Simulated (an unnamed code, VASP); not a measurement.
# Cross-check of SnO2 between VASP and the unnamed code

Aim: how closely do two programs agree when they are given the same cell, functional and k mesh? The cell is taken from a series of runs on this material, whose earlier steps may have relaxed, scaled, displaced or heated it; both programs get it as it stands.

Program: the unnamed code. Level of theory: plane waves, with VASP 6.6.1 beside it; PBE. Results are calculated unless marked as measured.

**1. Starting point**

The cell holds 3 atoms: 1 Sn and 2 O. Cell: a = 3.292 Å, b = 3.244 Å, c = 28.308 Å, α = 90.0°, β = 90.0°, γ = 120.5°. Vacuum lies along c.

**2. The unnamed code: zone-centre phonons, PBE, pair 1**

The unnamed code runs on its PAW soft_1 files.

Second derivatives magnify differences that forces hide, and they need a tight electronic threshold.

Contents of input.yaml:

```yaml
crystal:
  lattice:
    - [3.2918225515, 0.0, 0.0]
    - [-1.6459112758, 2.7949038768, 0.0]
    - [0.0, 0.0, 28.308]
  atoms:
    - { symbol: Sn, position: [0.0, 0.0, 0.3532570298] }
    - { symbol: O, position: [0.3332926575, 0.6665853149, 0.3884838306] }
    - { symbol: O, position: [0.6667073425, 0.3334146851, 0.318030229] }
  periodic: [true, true, false]
kpoints:
  mp_grid: { grid: [9, 9, 1] }
hamiltonian:
  xc: pbe
  pseudopotentials: { kind: paw, paw: { folder: soft_1 } }
scf:
  occupations: { method: fixed }
output:
  eigenvalues: true
phonons:
  method: dfpt
```

Run with:

```console
> dft run input.yaml --threads 4 --pin off --max-ram 16384MiB --backend cpu --events-out ev --progress --plain --runs-dir out
```

Numbers of over 12 decimals in the logs are rounded to 6 here.

Output:

```text
Warning: crystal.symmetry: narrowed to the stabiliser of the run's FFT grids — unitary ops 4 → 2. A phonons.method: dfpt run fills in the rows of the dynamical matrix that it does not solve by its symmetry operations, which is exact only for operations that map its FFT grids onto themselves: filled in by any other, the frequencies could depend on the order in which like atoms are typed, or, by more than the grids' own error, on where the crystal sits among the grids' points. Excluded: 2 operations. The run can therefore solve more perturbations, solve them on more k-points, or both, and cost more. [rest of the remark cut]
Engine: dft, aarch64-unknown-linux-gnu
Pseudopotentials: kind: paw
Pseudopotential: Sn, paw, valence charge 14, recommended cutoff 420 eV (normal), soft_1/Sn.paw
Pseudopotential: O, paw, valence charge 6, recommended cutoff 420 eV (normal), soft_1/O.paw
Functional definition: PBE
  parameter kappa = 0.804
  parameter beta = 0.066725
  exchange = pbe_x(kappa = kappa, mu = beta*pi^2/3)
  correlation = pbe_c(beta = beta)
Crystal: 3 atoms, lattice volume = 260.443 Å³
Basis set: ecut = 420 eV, 5195 PW (Γ), exchange–correlation on 48×48×384 points (8 copies of the dense FFT grid, shifted against one another)
Bands: 17, of which v1, the nominal top of the filled ones, is band 13 counted from 1 (12 counted from 0)
Symmetry: 4 space group operations
k-points: 25 of 81 (irreducible under 2 space group operations, time reversal used)
Non-local potential: Sn, projectors of the file, l = 0: 2, l = 1: 2, l = 2: 2, l = 3: 1
Non-local potential: O, projectors of the file, l = 0: 2, l = 1: 2, l = 2: 1
PAW form: soft (Blöchl's): semilocal exchange-correlation on the pseudo side does not see the compensation charge
PAW one-centre angular grid: Sn, 590 points (default); XC on 64 Gauss nodes
PAW one-centre angular grid: O, 110 points (default); XC on 64 Gauss nodes
Initial density: superposition of atomic densities (neutral atoms: chi_scale 0, normalization atom)
Initial wavefunctions: pseudopotential atomic-orbital guess
Functional: x = pbe(κ = 0.804, μ = 0.219515), c = pbe(β = 0.066725)
SCF iter   1: F=—  HF=-7161.577907 eV  |F-HF|=—  |Δ(HF+E_count)|=         —  Δρ=6.20e-2  dr2=1.07e1  ethr=3.10e-3  ⟨swp⟩=7.5  Hψ=2592  notcnv=0  defer=48
preconditioner: auto → none  [insulator: Δε(μ)=4.215 eV  Ē_g=19.129 eV  n_scr=16 (ndim 8)  ℏωp=11.7 eV  f_vac=0.806  ε∞_Penn≈1.4]
SCF iter   2: F=—  HF=-7159.548431 eV  |F-HF|=—  |Δ(HF+E_count)|=    2.03e0  Δρ=4.58e-2  dr2=3.43e0  ethr=3.10e-3  ⟨swp⟩=5.4  Hψ=1605  notcnv=0  defer=50
SCF iter   3: F=—  HF=-7158.612101 eV  |F-HF|=—  |Δ(HF+E_count)|=   9.36e-1  Δρ=9.72e-3  dr2=1.19e-1  ethr=3.10e-3  ⟨swp⟩=4.8  Hψ=1364  notcnv=0  defer=44
SCF iter   4: F=—  HF=-7158.601353 eV  |F-HF|=—  |Δ(HF+E_count)|=   1.07e-2  Δρ=1.04e-3  dr2=2.23e-3  ethr=4.56e-4  ⟨swp⟩=3.4  Hψ=922  notcnv=0  defer=50
SCF iter   5: F=—  HF=-7158.600391 eV  |F-HF|=—  |Δ(HF+E_count)|=   9.62e-4  Δρ=3.41e-4  dr2=1.49e-4  ethr=8.57e-6  ⟨swp⟩=3.9  Hψ=1082  notcnv=0  defer=50
SCF iter   6: F=—  HF=-7158.600358 eV  |F-HF|=—  |Δ(HF+E_count)|=   3.30e-5  Δρ=1.26e-4  dr2=2.59e-5  ethr=5.75e-7  ⟨swp⟩=3.6  Hψ=1058  notcnv=0  defer=50
SCF iter   7: F=—  HF=-7158.600356 eV  |F-HF|=—  |Δ(HF+E_count)|=   2.65e-6  Δρ=2.63e-5  dr2=1.20e-6  ethr=9.95e-8  ⟨swp⟩=3.0  Hψ=763  notcnv=0  defer=50
SCF iter   8: F=—  HF=-7158.600356 eV  |F-HF|=—  |Δ(HF+E_count)|=   3.06e-7  Δρ=2.68e-6  dr2=1.39e-8  ethr=4.62e-9  ⟨swp⟩=2.8  Hψ=873  notcnv=0  defer=50
SCF iter   9: F=—  HF=-7158.600356 eV  |F-HF|=—  |Δ(HF+E_count)|=   8.12e-9  Δρ=3.44e-7  dr2=1.94e-10  ethr=5.36e-11  ⟨swp⟩=3.8  Hψ=1058  notcnv=0  defer=50
SCF iter  10: F=-7158.600356 eV  HF=-7158.600356 eV  |F-HF|=2.64e-11  |Δ(HF+E_count)|=  3.37e-11  Δρ=7.44e-8  dr2=1.18e-11  ethr=1.00e-12  ⟨swp⟩=24.8  Hψ=5178  notcnv=0
SCF 1 converged in 10 iterations: F = -7158.600356 eV  dr2 = 1.18e-11
  greatest PAW one-centre occupation: 0.996 electrons in one spin orbital (limit 2), on the Sn atom at site 0 (counted from 0), in its partial waves of l = 2
DFPT response loops at Γ: preconditioner auto → none (the input reference at scf.mixing.eps_inf says where Resta's filter doesn't serve); β = 0.50; Broyden in place of MSR1
SCF converged after 10 iterations
Free energy (F): -7158.600356 eV
Harris-Foulkes:  -7158.600356 eV  (|F-HF|=2.64e-11)
Internal energy: -7158.600356 eV  (E = F + TS)
E sigma→0 (E₀):  -7158.600356 eV
Fermi energy:    -8.215990 eV
--- Per-component energies (eV) ---
  E_band       = -501.760322
  E_kinetic    = 504.704014
  E_local      = -42248.496990  (includes V_loc(G=0)·N_el)
  E_nonlocal   = 249.543187
  E_hartree    = 20834.148404
  E_xc         = -267.389945
  E_vxc        = -261.107063  (∫ρ·V_xc dr)
  E_paw        = -4698.188572  (= ΣΔE_a)
  E_vpaw       = -414.701972  (= ΣTr[D̂ρ^β])
  E_aug_tail   = 0.001800  (compensation charges beyond the density's cutoff)
  E_ewald      = 18467.077746
  E_smearing   = -0.000000  (= −TS)
  E_closure    = 0.000000  (closes the sum)
  Σ components = -7158.600356   (vs F -7158.600356, Δ=0.00e0)
--- Band table (eV; the first three rows and the last of 25) ---
  k-point 0: bands = [... 9 lower, -9.4054, -9.0487, -8.9824, -8.7781, -5.7846, -2.5831, -0.2285, -0.2042]
  k-point 1: bands = [... 9 lower, -9.7736, -9.2833, -8.8888, -8.5056, -5.2015, -2.1991, -0.0533, 0.0425]
  k-point 2: bands = [... 9 lower, -10.3417, -9.4389, -8.7515, -8.3799, -4.0946, -1.4947, 0.3502, 0.7738]
  k-point 24: bands = [... 9 lower, -11.0379, -9.8527, -8.7395, -8.2160, -2.7366, 0.1573, 0.7571, 2.4189]
--- Phonons (Γ-DFPT): 9 representative perturbations + reference, on 25 of 81 k-points (Σ response iterations 40) ---
  ASR residual: 2.468e-4 → 0.000e0 eV/Å²; symmetrization residual: 1.037e-5 eV/Å²
  The last average, over the group as it would stand without the narrowing to the FFT grids, took up to 7.504e-6 eV/Å² of the zone centre's force constants
  ASR residual per site (eV/Å²): 2.47e-4 3.75e-5 3.83e-5
  Γ frequencies (cm⁻¹): 0.00 0.00 0.00 357.53 380.78 421.97 432.05 465.77 512.08
  non-analytic LO–TO correction: not included (Born effective charges unavailable; polar crystals: no LO–TO splitting at Γ)
```

Elapsed: 29 s, on 4 threads of Arm Neoverse V2, shared host; peak memory 0.8 GiB.

**3. VASP: zone-centre phonons, PBE, pair 1**

The same cell, functional and mesh now go to VASP, with its own data sets.

Lines of VASP's logs that name or quote its potential files are left out.

Contents of INCAR:

```
SYSTEM = SnO2
PREC = Accurate
ENCUT = 600
EDIFF = 1E-08
NELM = 120
ISMEAR = 0
SIGMA = 0.01
LREAL = .FALSE.
ALGO = Normal
GGA = PE
NBANDS = 19
LORBIT = 11
LWAVE = .FALSE.
LCHARG = .FALSE.
ISIF = 2
IBRION = 8
LASPH = .TRUE.
GGA_COMPAT = .FALSE.
EFERMI = MIDGAP
NELMDL = -8
KPAR = 2
```

Contents of POSCAR:

```
SnO2
1.0
    3.2918225515      0.0000000000      0.0000000000
   -1.6459112758      2.7949038768      0.0000000000
    0.0000000000      0.0000000000     28.3080000000
Sn O
1 2
Direct
    0.0000000000      0.0000000000      0.3532570298
    0.3332926574      0.6665853149      0.3884838306
    0.6667073426      0.3334146851      0.3180302290
```

Contents of KPOINTS:

```
Automatic mesh
0
Gamma
9 9 1
0 0 0
```

The projector-augmented-wave data sets are Sn_d and O (PBE family, release 64).

Run with:

```console
> mpirun -np 2 vasp_std
```

Output:

```text
[banner, memory and clock lines left out]
running    2 mpi-ranks, on    1 nodes
 distrk:  each k-point on    1 cores,    2 groups
 distr:  one band on    1 cores,    1 groups

 POSCAR found type information on POSCAR SnO
 POSCAR found :  2 types and       3 ions
 LDA part: xc-table for (Slater+PW92), standard interpolation
 POSCAR, INCAR and KPOINTS ok, starting setup
 FFT: planning ... GRIDC
 FFT: planning ... GRID_SOFT
 FFT: planning ... GRID
 WAVECAR not read
 entering main loop
       N       E                     dE             d eps       ncg     rms          rms(c)
DAV:   1     0.244373539200E+03    0.24437E+03   -0.12192E+04  1102   0.122E+03
DAV:   2     0.154627590942E+02   -0.22891E+03   -0.21967E+03  1327   0.275E+02
DAV:   3    -0.202232711029E+02   -0.35686E+02   -0.35584E+02  1231   0.131E+02
DAV:   4    -0.211916136086E+02   -0.96834E+00   -0.96781E+00  1317   0.257E+01
DAV:   5    -0.212036508508E+02   -0.12037E-01   -0.12036E-01  1289   0.287E+00
DAV:   6    -0.212039986737E+02   -0.34782E-03   -0.34782E-03  1316   0.464E-01
DAV:   7    -0.212040171163E+02   -0.18443E-04   -0.18443E-04  1375   0.878E-02
DAV:   8    -0.212040176866E+02   -0.57032E-06   -0.57027E-06  1364   0.108E-02    0.107E+01
DAV:   9    -0.181995239707E+02    0.30045E+01   -0.14347E+01  1525   0.608E+01    0.444E+00
DAV:  10    -0.182000964035E+02   -0.57243E-03   -0.77796E-01   998   0.689E+00    0.226E+00
DAV:  11    -0.181788751351E+02    0.21221E-01   -0.86376E-02  1159   0.302E+00    0.724E-01
DAV:  12    -0.181758564846E+02    0.30187E-02   -0.15622E-02  1482   0.191E+00    0.106E-01
DAV:  13    -0.181764805302E+02   -0.62405E-03   -0.22370E-03  1162   0.450E-01    0.407E-02
DAV:  14    -0.181765282453E+02   -0.47715E-04   -0.16384E-04  1410   0.128E-01    0.176E-02
[...]
DAV:  20    -0.181768140381E+02   -0.16825E-04   -0.40882E-07  1211   0.265E-03    0.109E-03
DAV:  21    -0.181768237827E+02   -0.97446E-05   -0.53506E-07  1305   0.481E-03    0.509E-04
DAV:  22    -0.181768252668E+02   -0.14842E-05   -0.18496E-08  1181   0.178E-03    0.196E-04
DAV:  23    -0.181768265009E+02   -0.12341E-05   -0.11041E-08   945   0.543E-04    0.728E-05
DAV:  24    -0.181768270627E+02   -0.56175E-06   -0.44953E-09  1023   0.339E-04    0.380E-05
DAV:  25    -0.181768272563E+02   -0.19369E-06   -0.17677E-09   976   0.169E-04    0.330E-05
DAV:  26    -0.181768272664E+02   -0.10071E-07    0.45187E-11  1167   0.694E-05    0.528E-06
DAV:  27    -0.181768272733E+02   -0.69213E-08    0.93860E-11   826   0.389E-05
   1 F= -.18176827E+02 E0= -.18176827E+02  d E =0.000000E+00
 Linear response reoptimize wavefunctions to high precision
DAV:   1    -0.181768272801E+02   -0.68062E-08    0.10915E-10   968   0.269E-05
DAV:   2    -0.181768272801E+02    0.65484E-10    0.12077E-10  1004   0.913E-06
 Linear response DOF=           6
 Linear response progress:
  Degree of freedom:   1/  6
       N       E                     dE             d eps       ncg     rms          rms(c)
RMM:   1    -0.200519739743E+00   -0.20052E+00    0.18678E+00  1215   0.174E+01
RMM:   2    -0.206897998111E+00   -0.63783E-02   -0.19026E-02  1741   0.112E+00    0.963E-02
RMM:   3    -0.206579648404E+00    0.31835E-03   -0.15084E-03  1790   0.271E-01    0.543E-02
RMM:   4    -0.206116531293E+00    0.46312E-03   -0.15545E-04  1825   0.940E-02    0.279E-02
RMM:   5    -0.205930648107E+00    0.18588E-03   -0.33964E-05  1863   0.428E-02    0.680E-03
RMM:   6    -0.205914352834E+00    0.16295E-04   -0.47708E-06  2029   0.160E-02    0.182E-03
RMM:   7    -0.205926410405E+00   -0.12058E-04   -0.76993E-07  2048   0.543E-03    0.401E-04
RMM:   8    -0.205927147068E+00   -0.73666E-06   -0.22769E-07  2044   0.200E-03    0.149E-04
RMM:   9    -0.205928108910E+00   -0.96184E-06   -0.11913E-07  2025   0.880E-04    0.434E-05
RMM:  10    -0.205928314885E+00   -0.20597E-06   -0.34355E-08  2100   0.416E-04    0.118E-05
RMM:  11    -0.205928342322E+00   -0.27437E-07    0.53089E-08  2107   0.224E-04    0.273E-06
RMM:  12    -0.205928353730E+00   -0.11408E-07    0.13931E-07  2097   0.140E-04    0.125E-06
RMM:  13    -0.205928350440E+00    0.32907E-08    0.73323E-08  2030   0.995E-05    0.882E-07
 first order change of Fermi-energy  -0.10053E-04
 force on displaced ion       1 direction 1 : -12.198   0.000   0.000
 Linear response progress:
  Degree of freedom:   2/  6
       N       E                     dE             d eps       ncg     rms          rms(c)
RMM:   1    -0.200185558211E+00   -0.20019E+00    0.18727E+00  1213   0.174E+01
RMM:   2    -0.206666945719E+00   -0.64814E-02   -0.19129E-02  1736   0.113E+00    0.977E-02
RMM:   3    -0.206357975160E+00    0.30897E-03   -0.15009E-03  1785   0.273E-01    0.552E-02
RMM:   4    -0.205921797978E+00    0.43618E-03   -0.16445E-04  1860   0.970E-02    0.296E-02
RMM:   5    -0.205787107643E+00    0.13469E-03   -0.39310E-05  1967   0.457E-02    0.173E-02
RMM:   6    -0.205722872114E+00    0.64236E-04   -0.88986E-06  1942   0.237E-02    0.386E-03
RMM:   7    -0.205726202276E+00   -0.33302E-05   -0.12965E-06  2083   0.772E-03    0.640E-04
RMM:   8    -0.205730645920E+00   -0.44436E-05   -0.18675E-07  2058   0.282E-03    0.470E-04
RMM:   9    -0.205730450468E+00    0.19545E-06   -0.23659E-07  2052   0.124E-03    0.688E-05
RMM:  10    -0.205730843088E+00   -0.39262E-06   -0.15352E-07  2059   0.575E-04    0.293E-05
[...]
RMM:  10    -0.243283040390E+00   -0.99522E-05   -0.12005E-06  1869   0.352E-03    0.362E-04
RMM:  11    -0.243280738040E+00    0.23023E-05   -0.75532E-07  1900   0.204E-03    0.405E-04
RMM:  12    -0.243281948588E+00   -0.12105E-05   -0.23826E-07  1951   0.136E-03    0.139E-04
RMM:  13    -0.243282141637E+00   -0.19305E-06    0.80502E-08  1987   0.525E-04    0.108E-04
RMM:  14    -0.243281982899E+00    0.15874E-06   -0.16069E-07  1938   0.488E-04    0.487E-05
RMM:  15    -0.243282064438E+00   -0.81539E-07   -0.85791E-08  1957   0.173E-04    0.265E-05
RMM:  16    -0.243282051843E+00    0.12595E-07   -0.22271E-07  1920   0.213E-04    0.239E-05
RMM:  17    -0.243282094321E+00   -0.42478E-07    0.92131E-08  1955   0.871E-05    0.874E-06
RMM:  18    -0.243282089007E+00    0.53135E-08   -0.96913E-08  1882   0.997E-05    0.606E-06
 first order change of Fermi-energy   0.18698E-03
 force on displaced ion       1 direction 3 :   0.000  -0.992 -23.942
 Linear response progress:
  Degree of freedom:   4/  6
       N       E                     dE             d eps       ncg     rms          rms(c)
RMM:   1    -0.370532454433E+00   -0.37053E+00    0.24391E-01  3352   0.398E+00
RMM:   2    -0.355962243517E+00    0.14570E-01   -0.10699E-02  2652   0.113E+00    0.153E-01
RMM:   3    -0.357916799438E+00   -0.19546E-02   -0.15601E-03  2811   0.304E-01    0.831E-02
RMM:   4    -0.359517134807E+00   -0.16003E-02   -0.51217E-04  2716   0.166E-01    0.174E-02
RMM:   5    -0.359511537553E+00    0.55973E-05   -0.40691E-05  3062   0.429E-02    0.865E-03
RMM:   6    -0.359408838182E+00    0.10270E-03   -0.88264E-06  3138   0.186E-02    0.181E-03
RMM:   7    -0.359436876873E+00   -0.28039E-04   -0.64600E-07  3169   0.548E-03    0.864E-04
RMM:   8    -0.359429619196E+00    0.72577E-05   -0.22848E-07  3223   0.215E-03    0.162E-04
RMM:   9    -0.359430482523E+00   -0.86333E-06   -0.64111E-08  3350   0.704E-04    0.718E-05
RMM:  10    -0.359431324918E+00   -0.84240E-06    0.17394E-07  3275   0.274E-04    0.187E-05
RMM:  11    -0.359431371140E+00   -0.46222E-07   -0.97588E-09  3313   0.121E-04    0.657E-06
RMM:  12    -0.359431419364E+00   -0.48224E-07   -0.12317E-08  3321   0.730E-05    0.267E-06
RMM:  13    -0.359431404606E+00    0.14758E-07   -0.10939E-07  3284   0.539E-05    0.676E-07
RMM:  14    -0.359431410599E+00   -0.59924E-08   -0.60557E-08  2993   0.470E-05    0.325E-07
 first order change of Fermi-energy   0.16833E-03
 force on displaced ion       2 direction 1 :  -8.350  -0.005   0.001
 Linear response progress:
  Degree of freedom:   5/  6
       N       E                     dE             d eps       ncg     rms          rms(c)
RMM:   1    -0.369399740015E+00   -0.36940E+00    0.25139E-01  2047   0.402E+00
RMM:   2    -0.355583229016E+00    0.13817E-01   -0.10613E-02  1610   0.112E+00    0.155E-01
RMM:   3    -0.357580460808E+00   -0.19972E-02   -0.15285E-03  1727   0.301E-01    0.842E-02
RMM:   4    -0.359176673639E+00   -0.15962E-02   -0.49789E-04  1667   0.162E-01    0.184E-02
RMM:   5    -0.359196670495E+00   -0.19997E-04   -0.40658E-05  1910   0.423E-02    0.107E-02
RMM:   6    -0.359097533566E+00    0.99137E-04   -0.90552E-06  1911   0.191E-02    0.222E-03
RMM:   7    -0.359102283248E+00   -0.47497E-05   -0.56916E-07  1964   0.521E-03    0.113E-03
RMM:   8    -0.359113948155E+00   -0.11665E-04   -0.13870E-07  1886   0.227E-03    0.363E-04
RMM:   9    -0.359110348821E+00    0.35993E-05   -0.20842E-08  1956   0.825E-04    0.800E-05
RMM:  10    -0.359111415127E+00   -0.10663E-05   -0.29136E-08  1952   0.305E-04    0.257E-05
RMM:  11    -0.359111461530E+00   -0.46403E-07    0.37039E-08  2008   0.130E-04    0.684E-06
RMM:  12    -0.359111626469E+00   -0.16494E-06   -0.40598E-08  2023   0.707E-05    0.456E-06
RMM:  13    -0.359111588917E+00    0.37552E-07    0.18201E-08  1970   0.527E-05    0.228E-06
RMM:  14    -0.359111596374E+00   -0.74571E-08    0.29683E-08  1982   0.431E-05    0.175E-06
 first order change of Fermi-energy   0.14299E+00
 force on displaced ion       2 direction 2 :   0.000  -9.051  -0.368
 Linear response progress:
  Degree of freedom:   6/  6
       N       E                     dE             d eps       ncg     rms          rms(c)
RMM:   1    -0.408271516346E+00   -0.40827E+00    0.21135E-01  1999   0.407E+00
RMM:   2    -0.395888119817E+00    0.12383E-01   -0.13831E-02  1686   0.100E+00    0.187E-01
RMM:   3    -0.396785102345E+00   -0.89698E-03   -0.21800E-03  1852   0.317E-01    0.809E-02
RMM:   4    -0.397431561117E+00   -0.64646E-03   -0.31946E-04  1807   0.127E-01    0.395E-02
RMM:   5    -0.397855098603E+00   -0.42354E-03   -0.18942E-04  1896   0.858E-02    0.120E-02
RMM:   6    -0.397834596429E+00    0.20502E-04   -0.93170E-06  1940   0.213E-02    0.721E-03
RMM:   7    -0.397690883377E+00    0.14371E-03   -0.39669E-06  1750   0.129E-02    0.206E-03
RMM:   8    -0.397685672953E+00    0.52104E-05   -0.10019E-06  1850   0.505E-03    0.155E-03
RMM:   9    -0.397649265449E+00    0.36408E-04   -0.28893E-06  1858   0.584E-03    0.615E-04
RMM:  10    -0.397635132738E+00    0.14133E-04   -0.96482E-07  1932   0.271E-03    0.405E-04
RMM:  11    -0.397623704216E+00    0.11429E-04   -0.76608E-07  1922   0.198E-03    0.234E-04
RMM:  12    -0.397620879301E+00    0.28249E-05   -0.57238E-07  1896   0.112E-03    0.107E-04
RMM:  13    -0.397619281733E+00    0.15976E-05    0.33583E-07  2064   0.631E-04    0.812E-05
RMM:  14    -0.397617939140E+00    0.13426E-05   -0.90109E-09  1859   0.409E-04    0.363E-05
RMM:  15    -0.397617480885E+00    0.45826E-06    0.30391E-08  1977   0.201E-04    0.237E-05
RMM:  16    -0.397617271681E+00    0.20920E-06   -0.26163E-07  1866   0.164E-04    0.127E-05
RMM:  17    -0.397617160184E+00    0.11150E-06   -0.20286E-07  1947   0.143E-04    0.594E-06
RMM:  18    -0.397617124434E+00    0.35750E-07   -0.42612E-07  2028   0.774E-05    0.358E-06
RMM:  19    -0.397617077858E+00    0.46576E-07   -0.13595E-07  1947   0.819E-05    0.168E-06
RMM:  20    -0.397617066874E+00    0.10984E-07   -0.35042E-07  2005   0.617E-05    0.112E-06
RMM:  21    -0.397617057625E+00    0.92484E-08   -0.19062E-07  1979   0.615E-05    0.581E-07
RMM:  22    -0.397617057183E+00    0.44194E-09   -0.41322E-07  1967   0.541E-05    0.290E-07
RMM:  23    -0.397617054240E+00    0.29433E-08   -0.34300E-07  1936   0.518E-05    0.150E-07
RMM:  24    -0.397617053916E+00    0.32406E-09   -0.42897E-07  1845   0.507E-05    0.639E-08
 first order change of Fermi-energy  -0.17614E+01
 force on displaced ion       2 direction 3 :   0.000  -0.372 -12.323
 Linear response finished
```

[end of part 1 of 3]

[Lines on the potential files, build, host, timing and source positions are cut from VASP's logs without a mark.]

[Logs are printed without paths, hosts, clocks, repeated set-up lines and the standing remarks that a program may print on its own settings, such as how far it seeks lower states.]

[Hosts, paths, dates, database ids (printed as entryN), source tags and the programs' standing remarks are cut or masked in the printed files.]

[VASP runs that did not converge can be left out without a line of their own.]
